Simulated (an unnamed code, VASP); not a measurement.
**Cross-check of Si (ladder Si chain) between VASP and the unnamed code**

Aim: how closely do two programs agree when they are given the same cell, functional and k mesh? The structure shown is the start of the unnamed-code relaxation below; VASP solves that cell, so the two are compared at the walk's first step.

Calculated with the unnamed code; plane waves, with VASP 6.6.1 beside it; PBE and RPBE.

## Step 1: The structure

The cell holds 2 atoms: 2 Si. Cell: a = 9.000 Å, b = 7.500 Å, c = 2.172 Å, α = 90.0°, β = 90.0°, γ = 90.0°. Vacuum lies along a and b. The structure's axis is c.

## Step 2: unnamed code: relaxation, PBE

The unnamed code runs on its default PAW (the set named soft_2) files.

The two programs are compared at the cell with which this relaxation starts, whose forces are those of its first step.

The input, input.yaml:

```yaml
crystal:
  lattice:
    - [9.0, 0.0, 0.0]
    - [0.0, 7.5, 0.0]
    - [0.0, 0.0, 2.17227]
  atoms:
    - { symbol: Si, position: [0.396893333, 0.5, 0.0] }
    - { symbol: Si, position: [0.603106667, 0.5, 0.5] }
kpoints:
  mp_grid: { grid: [1, 1, 37] }
scf:
  occupations: { method: fermi_dirac, width: 0.05 }
hamiltonian:
  xc: pbe
relax:
  cell: { fix: [a, b, alpha, beta, gamma] }
  max_steps: 60
```

Started as:

```
dft run input.yaml --threads 4 --pin off --max-ram 8192MiB --backend cpu --events-out ev --progress --plain --runs-dir out
```

Numbers of over 12 decimals in the logs are rounded to 6 here.

Output:

```text
Engine: dft, aarch64-unknown-linux-gnu
Pseudopotentials: kind: paw
Pseudopotential: Si, paw, valence charge 4, recommended cutoff 420 eV (normal), Si.paw
Functional definition: PBE
  parameter kappa = 0.804
  parameter beta = 0.066725
  exchange = pbe_x(kappa = kappa, mu = beta*pi^2/3)
  correlation = pbe_c(beta = beta)
Crystal: 2 atoms, lattice volume = 146.628 Å³
Basis set: ecut = 420 eV, 2909 PW (Γ), exchange–correlation on 128×108×30 points (8 copies of the dense FFT grid, shifted against one another)
Bands: 8, of which v1, the nominal top of the filled ones, is band 4 counted from 1 (3 counted from 0)
Symmetry: 8 space group operations
Space group: Pmma (ITA 51), of the structure as read, at distance tolerance 5.3e-5 Å
k-points: 19 of 37
Non-local potential: Si, projectors of the file, l = 0: 2, l = 1: 2, l = 2: 2
PAW form: soft (Blöchl's): semilocal exchange-correlation on the pseudo side does not see the compensation charge
PAW one-centre angular grid: Si, 110 points (default); XC on 64 Gauss nodes
Initial density: superposition of atomic densities (neutral atoms: chi_scale 0, normalization atom), corrected by the library's trained network
Initial wavefunctions: pseudopotential atomic-orbital guess
Functional: x = pbe(κ = 0.804, μ = 0.219515), c = pbe(β = 0.066725)
SCF iter   1: F=—  HF=-1267.944426 eV  |F-HF|=—  |Δ(HF+E_count)|=         —  Δρ=3.75e-3  dr2=6.06e-2  ethr=1.77e-3  ⟨swp⟩=7.8  Hψ=1623  notcnv=0
preconditioner: auto → LDOS  [metal: Δε(μ)=0.059 eV  Ē_g=7.725 eV  σ=0.050 eV  W_gap=0.27  n_scr=16 (ndim 8)  ℏωp=8.1 eV  f_vac=0.536  D(μ)=1.83/eV (n_scr^D=10)  β→1.0]
SCF iter   2: F=—  HF=-1267.953569 eV  |F-HF|=—  |Δ(HF+E_count)|=   9.14e-3  Δρ=3.63e-3  dr2=4.94e-2  ethr=7.58e-4  ⟨swp⟩=3.8  Hψ=508  notcnv=0
SCF iter   3: F=—  HF=-1267.941695 eV  |F-HF|=—  |Δ(HF+E_count)|=   1.19e-2  Δρ=5.79e-4  dr2=1.89e-3  ethr=6.18e-4  ⟨swp⟩=3.2  Hψ=306  notcnv=0
SCF iter   4: F=—  HF=-1267.941621 eV  |F-HF|=—  |Δ(HF+E_count)|=   7.43e-5  Δρ=1.31e-4  dr2=4.71e-5  ethr=2.36e-5  ⟨swp⟩=2.1  Hψ=275  notcnv=0
SCF iter   5: F=—  HF=-1267.941645 eV  |F-HF|=—  |Δ(HF+E_count)|=   2.38e-5  Δρ=2.70e-5  dr2=2.14e-6  ethr=5.89e-7  ⟨swp⟩=2.5  Hψ=224  notcnv=0
SCF iter   6: F=-1267.941646 eV  HF=-1267.941645 eV  |F-HF|=7.96e-8  |Δ(HF+E_count)|=   9.04e-7  Δρ=5.63e-6  dr2=7.12e-8  ethr=1.25e-9  ⟨swp⟩=4.2  Hψ=692  notcnv=0
SCF 1 converged in 6 iterations: F = -1267.941646 eV  dr2 = 7.12e-8
  greatest PAW one-centre occupation: 0.700 electrons in one spin orbital (limit 2), on the Si atom at site 1 (counted from 0), in its partial waves of l = 0
relax step   1: F+E_penalty+E_count = -1267.94164554 eV  Δ(F+E_penalty+E_count) = +0.000e0 eV  max|allowed force component| = 4.525e0 eV/Å  Δτ_max = 0.0000 Å  P = +7.466 GPa  Ω = 146.628 Å³  fix = [a, b, alpha, beta, gamma]  reactions: a +9.039, b +0.165 GPa  (6 SCF iters, dr2 threshold 1.00e-7 eV, accepted)
[...]
relax step   7: F+E_penalty+E_count = -1269.08903354 eV  Δ(F+E_penalty+E_count) = +1.084e-3 eV  max|allowed force component| = 1.443e-1 eV/Å  Δτ_max = 0.0192 Å  P = -0.170 GPa  Ω = 169.631 Å³  energy of the carried Pulay correction = -9.929e-4 eV  fix = [a, b, alpha, beta, gamma]  (5 SCF iters, dr2 threshold 2.00e-7 eV, rejected (line search))
[...]
relax step   8: F+E_penalty+E_count = -1269.09362664 eV  Δ(F+E_penalty+E_count) = -3.509e-3 eV  max|allowed force component| = 1.377e-2 eV/Å  Δτ_max = 0.0111 Å  P = -0.055 GPa  Ω = 168.147 Å³  energy of the carried Pulay correction = -9.332e-4 eV  fix = [a, b, alpha, beta, gamma]  reactions: a -0.277, b +0.152 GPa  (7 SCF iters, accepted)
[...]
relax step   9: F+E_penalty+E_count = -1269.09364924 eV  Δ(F+E_penalty+E_count) = -2.260e-5 eV  max|allowed force component| = 1.335e-3 eV/Å  Δτ_max = 0.0006 Å  P = -0.036 GPa  Ω = 168.077 Å³  energy of the carried Pulay correction = -9.304e-4 eV  fix = [a, b, alpha, beta, gamma]  reactions: a -0.252, b +0.152 GPa  (4 SCF iters, dr2 threshold 1.19e-8 eV, accepted)
[...]
relax step  10: F+E_penalty+E_count = -1269.09758454 eV  Δ(F+E_penalty+E_count) = -3.935e-3 eV  max|allowed force component| = 2.599e-3 eV/Å  Δτ_max = 0.0000 Å  P = -0.014 GPa  Ω = 168.077 Å³  fix = [a, b, alpha, beta, gamma]  reactions: a -0.245, b +0.160 GPa  stress off target by 4.17e-2 GPa on what of the cell is left free  SCF on the basis re-selected at this cell (its energy is not comparable with the rows above)  (6 SCF iters)
basis re-selected at this cell: Δ(F+E_penalty+E_count) = -3.935e-3 eV, ΔP = +0.022 GPa vs the last step (what re-selecting the basis moved, of the pressure what is left beyond the Pulay correction that the steps carried, after the strain that the cell walked since its last selection, with what the two solves' SCF thresholds leave and, on support functions, any second-order correction that the steps lacked; it is no measure of the basis error at this ecutwfc). The dense FFT grid was sized anew with the basis: this SCF ran on 64×54×18 points, the steps before it on 64×54×15, so part of this shift can come from that change (see relax.cell in the input reference). [rest of the remark cut]
SCF converged after 6 iterations
Free energy (F): -1269.097585 eV
Harris-Foulkes:  -1269.097585 eV  (|F-HF|=1.14e-12)
Internal energy: -1269.093005 eV  (E = F + TS)
E sigma→0 (E₀):  -1269.095295 eV
Entropy (-TS):   -0.004580 eV (-2.290 meV/atom)
Fermi energy:    -1.769482 eV
--- Per-component energies (eV) ---
  E_band       = -51.698945
  E_kinetic    = 75.666061
  E_local      = -416.542767  (includes V_loc(G=0)·N_el)
  E_nonlocal   = 52.657118
  E_hartree    = 165.036586
  E_xc         = -107.958776
  E_vxc        = -89.884806  (∫ρ·V_xc dr)
  E_paw        = -1024.231005  (= ΣΔE_a)
  E_vpaw       = -3.667744  (= ΣTr[D̂ρ^β])
  E_aug_tail   = 0.000015  (compensation charges beyond the density's cutoff)
  E_ewald      = -13.720237
  E_smearing   = -0.004580  (= −TS)
  E_closure    = 0.000000  (closes the sum)
  Σ components = -1269.097585   (vs F -1269.097585, Δ=0.00e0)
--- Forces (eV/Å), atoms counted from 1 ---
  atom   1  Si     0.00259895     0.00000000     0.00000000
  atom   2  Si    -0.00259895     0.00000000     0.00000000
  max |Σ_I F_I| component: 8.67e-19 eV/Å
--- Stress (GPa, compression-positive) ---
       -0.244574       0.000000       0.000000
        0.000000       0.159696       0.000000
        0.000000       0.000000       0.041676
  P = ⅓ Tr σ = -0.0144 GPa (-0.144 kbar)
--- Relaxed structure (9 steps of the walk, 8 accepted, 1 SCFs on fresh bases) ---
  F+E_penalty+E_count = -1269.09758454 eV   max|allowed force component| = 2.599e-3 eV/Å   (the final SCF, on the basis selected at the relaxed cell)
  cell:  # Å, volume = 168.0774 Å³
    - [9.0, 0.0, 0.0]
    - [0.0, 7.5, 0.0]
    - [0.0, 0.0, 2.490035]
  atoms:
    - { symbol: Si, position: [0.384340, 0.5, 0.0] }
    - { symbol: Si, position: [0.615660, 0.5, 0.5] }
```

Run time: 5.2 s. Hardware: 4 threads of Arm Neoverse V1, shared host.

Reading the cycles: dr2 is the Hartree energy of the density residual (eV), the measure of convergence; HF is the Harris–Foulkes estimate of the energy, which meets the free energy F at convergence.

## Step 3: VASP: single point, PBE, start cell, pair 1

The same cell, functional, mesh and smearing now go to VASP, with its own data sets.

Lines of VASP's logs that name or quote its potential files are left out.

The input, INCAR:

```
SYSTEM = Si
PREC = Accurate
ENCUT = 400
EDIFF = 1E-06
NELM = 120
ISMEAR = -1
SIGMA = 0.05
LREAL = .FALSE.
ALGO = Normal
GGA = PE
NBANDS = 10
LORBIT = 11
LWAVE = .FALSE.
LCHARG = .FALSE.
ISIF = 2
LASPH = .TRUE.
GGA_COMPAT = .FALSE.
KPAR = 2
```

The input, POSCAR:

```
Si
1.0
    9.0000000000      0.0000000000      0.0000000000
    0.0000000000      7.5000000000      0.0000000000
    0.0000000000      0.0000000000      2.1722700000
Si
2
Direct
    0.3968933333      0.5000000000      0.0000000000
    0.6031066667      0.5000000000      0.5000000000
```

The input, KPOINTS:

```
Automatic mesh
0
Gamma
1 1 37
0 0 0
```

Potentials, in the order of the species: Si (PBE family, release 64).

Started as:

```
mpirun -np 2 vasp_std
```

Output:

```text
[banner, memory and clock lines left out]
running    2 mpi-ranks, on    1 nodes
 distrk:  each k-point on    1 cores,    2 groups
 distr:  one band on    1 cores,    1 groups

 POSCAR found type information on POSCAR Si
 POSCAR found :  1 types and       2 ions
 LDA part: xc-table for (Slater+PW92), standard interpolation
 POSCAR, INCAR and KPOINTS ok, starting setup
 FFT: planning ... GRIDC
 FFT: planning ... GRID_SOFT
 FFT: planning ... GRID
 WAVECAR not read
 entering main loop
       N       E                     dE             d eps       ncg     rms          rms(c)
DAV:   1     0.246431274653E+02    0.24643E+02   -0.25043E+03   380   0.446E+02
DAV:   2    -0.696056278739E+01   -0.31604E+02   -0.29056E+02   558   0.817E+01
DAV:   3    -0.841459507650E+01   -0.14540E+01   -0.14459E+01   532   0.201E+01
DAV:   4    -0.842994542478E+01   -0.15350E-01   -0.15346E-01   574   0.270E+00
DAV:   5    -0.843015790316E+01   -0.21248E-03   -0.21248E-03   530   0.241E-01    0.717E+00
DAV:   6    -0.735880189900E+01    0.10714E+01   -0.19054E+00   420   0.609E+00    0.368E+00
DAV:   7    -0.718327714628E+01    0.17552E+00   -0.81075E-01   482   0.400E+00    0.131E+00
DAV:   8    -0.717062602028E+01    0.12651E-01   -0.50179E-02   466   0.140E+00    0.289E-01
DAV:   9    -0.717156411973E+01   -0.93810E-03   -0.27579E-03   414   0.308E-01    0.170E-01
DAV:  10    -0.717282005034E+01   -0.12559E-02   -0.20028E-03   384   0.228E-01    0.569E-02
DAV:  11    -0.717369481475E+01   -0.87476E-03   -0.46666E-04   384   0.114E-01    0.436E-02
DAV:  12    -0.717438954314E+01   -0.69473E-03   -0.25888E-04   382   0.904E-02    0.230E-02
DAV:  13    -0.717453933226E+01   -0.14979E-03   -0.17341E-05   416   0.289E-02    0.572E-03
DAV:  14    -0.717469764834E+01   -0.15832E-03   -0.24262E-05   392   0.268E-02    0.631E-03
DAV:  15    -0.717472024434E+01   -0.22596E-04   -0.34039E-06   414   0.884E-03    0.985E-04
DAV:  16    -0.717472530956E+01   -0.50652E-05   -0.92201E-07   372   0.455E-03    0.129E-03
DAV:  17    -0.717472561034E+01   -0.30078E-06   -0.12400E-07   376   0.169E-03
   1 F= -.71747256E+01 E0= -.71664159E+01  d E =-.166195E-01
```

From OUTCAR (step 3):

```text
ion  position               nearest neighbor table
   1  0.397  0.500  0.000-   2 2.15   2 2.15
   2  0.603  0.500  0.500-   1 2.15   1 2.15

  LATTYP: Found a simple orthorhombic cell.
 ALAT       =     2.1722700000
 B/A-ratio  =     3.4526094822
 C/A-ratio  =     4.1431313787

 Subroutine GETGRP returns: Found  8 space group operations
 (whereof  4 operations were pure point group operations)

The static configuration has the point symmetry C_2v.
 The point group associated with its full space group is D_2h.

 Found     19 irreducible k-points:

   k-points           NKPTS =     19   k-points in BZ     NKDIM =     19   number of bands    NBANDS=     10

   dimension x,y,z NGX =    60 NGY =   50 NGZ =   14
   dimension x,y,z NGXF=   120 NGYF=  100 NGZF=   28

   ENCUT  =  400.0 eV  29.40 Ry    5.42 a.u.  14.68 12.23  3.54*2*pi/ulx,y,z

   NELECT =       8.0000    total number of electrons

 k-points in reciprocal lattice and weights: Automatic mesh
   0.00000000  0.00000000  0.00000000       0.027
   0.00000000  0.00000000  0.02702703       0.054
   0.00000000  0.00000000  0.05405405       0.054
   0.00000000  0.00000000  0.08108108       0.054
   0.00000000  0.00000000  0.10810811       0.054
   0.00000000  0.00000000  0.13513514       0.054
   0.00000000  0.00000000  0.16216216       0.054
   0.00000000  0.00000000  0.18918919       0.054
   0.00000000  0.00000000  0.21621622       0.054
[...]
0.00000000  0.00000000  0.45945946       0.054
   0.00000000  0.00000000  0.48648649       0.054

 average (electrostatic) potential at core
       1 -91.0277       2 -91.0277

 E-fermi :  -1.5107

 k-point     1 :       0.0000    0.0000    0.0000
  band No.  band energies     occupation
      1     -15.1696      2.00000
      2      -9.6851      2.00000
      3      -5.7939      2.00000
      4      -4.9001      2.00000
      5      -1.6669      1.91576
      6       1.0895      0.00000
      7       1.6380      0.00000
      8       2.4281      0.00000
      9       3.1158      0.00000
     10       3.6636      0.00000

 k-point     2 :       0.0000    0.0000    0.0270
  band No.  band energies     occupation
      1     -15.1478      2.00000
      2      -9.6639      2.00000
      3      -5.7725      2.00000
      4      -4.8795      2.00000
      5      -1.6457      1.87403
      6       1.1118      0.00000
      7       1.6518      0.00000
      8       2.4510      0.00000
      9       3.1389      0.00000
     10       3.6865      0.00000

 k-point     3 :       0.0000    0.0000    0.0541
  band No.  band energies     occupation
      1     -15.0825      2.00000
      2      -9.6004      2.00000
      3      -5.7084      2.00000
      4      -4.8174      2.00000
      5      -1.5820      1.61291
      6       1.1785      0.00000
      7       1.6915      0.00000
      8       2.5197      0.00000
      9       3.2079      0.00000
     10       3.7550      0.00000

  Total        8.1997900      0.1425565     12.0020218      0.0000000      0.0000000      0.0000000
  in kB       89.5974678      1.5576863    131.1436953      0.0000000      0.0000000      0.0000000
  external PRESSURE =      74.0996165 kB  Pullay stress =       0.0000000 kB

  energy-cutoff  :      400.00
  volume of cell :      146.63
      direct lattice vectors                 reciprocal lattice vectors
     9.000000000  0.000000000  0.000000000     0.111111111  0.000000000  0.000000000
     0.000000000  7.500000000  0.000000000     0.000000000  0.133333333  0.000000000
     0.000000000  0.000000000  2.172270000     0.000000000  0.000000000  0.460347931

 POSITION                                       TOTAL-FORCE (eV/Angst)
 -----------------------------------------------------------------------------------
      3.57204      3.75000      0.00000        -4.490536      0.000000      0.000000
      5.42796      3.75000      1.08614         4.490536      0.000000      0.000000
 -----------------------------------------------------------------------------------
    total drift:                                0.000000     -0.000000      0.000000

  FREE ENERGIE OF THE ION-ELECTRON SYSTEM (eV)
  ---------------------------------------------------
  free  energy   TOTEN  =        -7.1747256103 eV

  energy  without entropy=       -7.1581061439  energy(sigma->0) =       -7.16641588

 total charge
# of ion       s       p       d       tot
------------------------------------------
    1        0.842   0.955   0.000   1.797
    2        0.842   0.955   0.000   1.797
--------------------------------------------------
tot          1.683   1.911   0.000   3.594

[... 3 further parts left out ...]
```

## Step 4: Differences

Known differences besides the potentials themselves: the cutoff is 420 eV in the unnamed code and 400 eV in VASP. Total energies have different zeros and are not compared.

Forces (eV/Å; atoms numbered as in POSCAR):

| atom | unnamed code x, y, z | VASP x, y, z |
| --- | --- | --- |
| Si1 | -4.525, 0.000, 0.000 | -4.491, 0.000, 0.000 |
| Si2 | 4.525, 0.000, 0.000 | 4.491, 0.000, 0.000 |

The forces differ by 20 meV/Å r.m.s., which is 0.8 % of the r.m.s. force of 2.593 eV/Å (both taken over all components).

## Step 5: unnamed code: relaxation, PBE

The two programs are compared at the cell with which this relaxation starts, whose forces are those of its first step.

The structure compared here is the start of the unnamed-code relaxation; VASP solves that cell, so the two are compared at the walk's first step.

input.yaml, the sections that differ from step 2:

```yaml
crystal:
  lattice:
    - [9.0, 0.0, 0.0]
    - [0.0, 7.5, 0.0]
    - [0.0, 0.0, 2.17227]
  atoms:
    - { symbol: Si, position: [0.396893333, 0.5, 0.0], spin: 0.3 }
    - { symbol: Si, position: [0.603106667, 0.5, 0.5], spin: 0.3 }
magnetization:
  spin_polarized: true
# kpoints, scf, hamiltonian, relax: as in step 2
```

Started as:

```
dft run input.yaml --threads 4 --pin off --max-ram 8192MiB --backend cpu --events-out ev --progress --plain --runs-dir out
```

Output:

```text
[...]
Crystal: 2 atoms, lattice volume = 146.628 Å³
Basis set: ecut = 420 eV, 2909 PW (Γ), exchange–correlation on 128×108×30 points (8 copies of the dense FFT grid, shifted against one another)
Bands: 9, of which v1, the nominal top of the filled ones, is band 4 counted from 1 (3 counted from 0)
Symmetry: 8 space group operations
[...]
0.000000       0.159696       0.000000
        0.000000       0.000000       0.041625
  P = ⅓ Tr σ = -0.0144 GPa (-0.144 kbar)
--- Relaxed structure (9 steps of the walk, 8 accepted, 1 SCFs on fresh bases) ---
[...]
cell:  # Å, volume = 168.0775 Å³
    - [9.0, 0.0, 0.0]
    - [0.0, 7.5, 0.0]
    - [0.0, 0.0, 2.490037]
  atoms:
    - { symbol: Si, position: [0.384340, 0.5, 0.0] }
    - { symbol: Si, position: [0.615660, 0.5, 0.5] }
[key lines of the parts left out:]
SCF converged after 6 iterations
Magnetization: -0.0000 μB (4.0000 up, 4.0000 down)
Free energy (F): -1269.097585 eV
Fermi energy:    -1.769487 eV
```

Elapsed: 13 s, on 4 threads of Arm Neoverse V1, shared host.

## Step 6: VASP: single point, PBE, start cell, pair 2

The same cell, functional, mesh and smearing now go to VASP, with its own data sets.

Edit INCAR of step 3 so:

```diff
@@ -4,3 +4,3 @@
 EDIFF = 1E-06
-NELM = 120
+NELM = 200
 ISMEAR = -1
@@ -10,3 +10,5 @@
 GGA = PE
-NBANDS = 10
+NBANDS = 11
+ISPIN = 2
+MAGMOM = -0 -0
 LORBIT = 11
```

POSCAR is that of step 3.

KPOINTS is that of step 3.

Started as:

```
mpirun -np 2 vasp_std
```

Output:

```text
[... set-up lines as in an earlier step ...]
 entering main loop
       N       E                     dE             d eps       ncg     rms          rms(c)
DAV:   1     0.264863404050E+02    0.26486E+02   -0.24702E+03   836   0.406E+02
DAV:   2    -0.677988720278E+01   -0.33266E+02   -0.30039E+02  1256   0.791E+01
DAV:   3    -0.839732312881E+01   -0.16174E+01   -0.15618E+01  1053   0.192E+01
DAV:   4    -0.842977354408E+01   -0.32450E-01   -0.32439E-01  1232   0.353E+00
[...]
DAV:  16    -0.717471964070E+01   -0.16194E-04   -0.18753E-06   935   0.670E-03    0.182E-03
DAV:  17    -0.717472531909E+01   -0.56784E-05   -0.11758E-06   885   0.491E-03    0.149E-03
DAV:  18    -0.717472559559E+01   -0.27650E-06   -0.94905E-08   883   0.224E-03
   1 F= -.71747256E+01 E0= -.71664163E+01  d E =-.166186E-01  mag=     0.0000
```

From OUTCAR (step 6):

```text
  Total        8.1996544      0.1414077     12.0017730      0.0000000      0.0000000      0.0000000
  in kB       89.5959864      1.5451339    131.1409769      0.0000000      0.0000000      0.0000000
  external PRESSURE =      74.0940324 kB  Pullay stress =       0.0000000 kB

 POSITION                                       TOTAL-FORCE (eV/Angst)
 -----------------------------------------------------------------------------------
      3.57204      3.75000      0.00000        -4.490630      0.000000      0.000000
      5.42796      3.75000      1.08614         4.490630      0.000000      0.000000
 -----------------------------------------------------------------------------------
    total drift:                                0.000000     -0.000000      0.000000

  FREE ENERGIE OF THE ION-ELECTRON SYSTEM (eV)
  ---------------------------------------------------
  free  energy   TOTEN  =        -7.1747255956 eV

  energy  without entropy=       -7.1581070455  energy(sigma->0) =       -7.16641632

 magnetization (x)
# of ion       s       p       d       tot
------------------------------------------
    1        0.000   0.000   0.000   0.000
    2        0.000   0.000   0.000   0.000
--------------------------------------------------
tot          0.000   0.000   0.000   0.000

[... 1 part as in an earlier step ...]

[... 2 further parts left out ...]
[key lines of the parts left out:]
E-fermi :  -1.5106
```

## Step 7: Differences

Forces (eV/Å; atoms numbered as in POSCAR):

| atom | unnamed code x, y, z | VASP x, y, z |
| --- | --- | --- |
| Si1 | -4.525, 0.000, 0.000 | -4.491, 0.000, 0.000 |
| Si2 | 4.525, 0.000, 0.000 | 4.491, 0.000, 0.000 |

The forces differ by 20 meV/Å r.m.s., which is 0.8 % of the r.m.s. force of 2.593 eV/Å (both taken over all components). Moments aren't recorded for both runs of this pair, so they may hold unlike magnetic states.

(Part 1 of 2 ends here.)

[Lines on the potential files, build, host, timing and source positions are cut from VASP's logs without a mark.]

[Logs are printed without paths, hosts, clocks, repeated set-up lines and the standing remarks that a program may print on its own settings, such as how far it seeks lower states.]

[Hosts, paths, dates, database ids (printed as entryN), source tags and the programs' standing remarks are cut or masked in the printed files.]

[VASP runs that did not converge can be left out without a line of their own.]
